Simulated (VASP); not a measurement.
OSZICAR of a VASP run on YN (rock salt):

### OSZICAR
```
       N       E                     dE             d eps       ncg     rms          rms(c)
DAV:   1     0.570094698580E+02    0.57009E+02   -0.87083E+03   840   0.134E+03
DAV:   2    -0.185819200322E+02   -0.75591E+02   -0.69102E+02  1096   0.263E+02
DAV:   3    -0.217632652554E+02   -0.31813E+01   -0.31603E+01  1060   0.484E+01
DAV:   4    -0.218662467625E+02   -0.10298E+00   -0.10293E+00  1096   0.763E+00
DAV:   5    -0.218675985169E+02   -0.13518E-02   -0.13517E-02  1044   0.868E-01    0.343E+01
DAV:   6    -0.183392586475E+02    0.35283E+01   -0.17591E+01   984   0.314E+01    0.347E+01
DAV:   7    -0.181987681213E+02    0.14049E+00   -0.12655E+00  1028   0.862E+00    0.254E+01
DAV:   8    -0.181936972377E+02    0.50709E-02   -0.24307E-01  1048   0.471E+00    0.869E+00
DAV:   9    -0.181839572412E+02    0.97400E-02   -0.40513E-02  1036   0.170E+00    0.723E-01
DAV:  10    -0.181840691213E+02   -0.11188E-03   -0.68177E-04  1032   0.264E-01    0.619E-01
DAV:  11    -0.181842424062E+02   -0.17328E-03   -0.84393E-04   948   0.327E-01    0.948E-02
DAV:  12    -0.181842340811E+02    0.83251E-05   -0.94296E-05   996   0.887E-02    0.116E-01
DAV:  13    -0.181842331819E+02    0.89928E-06   -0.50756E-06  1080   0.211E-02    0.333E-02
DAV:  14    -0.181842329064E+02    0.27549E-06   -0.59991E-07  1068   0.759E-03    0.135E-02
DAV:  15    -0.181842326247E+02    0.28170E-06   -0.28501E-07   948   0.557E-03    0.110E-03
DAV:  16    -0.181842325889E+02    0.35797E-07   -0.52437E-09   480   0.793E-04
   1 F= -.18815906E+02 E0= -.18815897E+02  d E =-.183548E-04
```

Task: Which electronic solver shows in the log?

Result: It is blocked Davidson (ALGO = Normal, or the opening steps of other solvers). The INCAR had ALGO = Normal.

Task: Can the final energy be trusted as converged?

Result: The run converged. It stopped with EDIFF = 1E-7, NELM = 100 (PBE GGA with D4 dispersion, plane waves, VASP's PBE PAW potentials (set 64)).

The compound is YN in the rock salt structure. This cell is one point of a volume scan, at 0.97 of the reference volume.
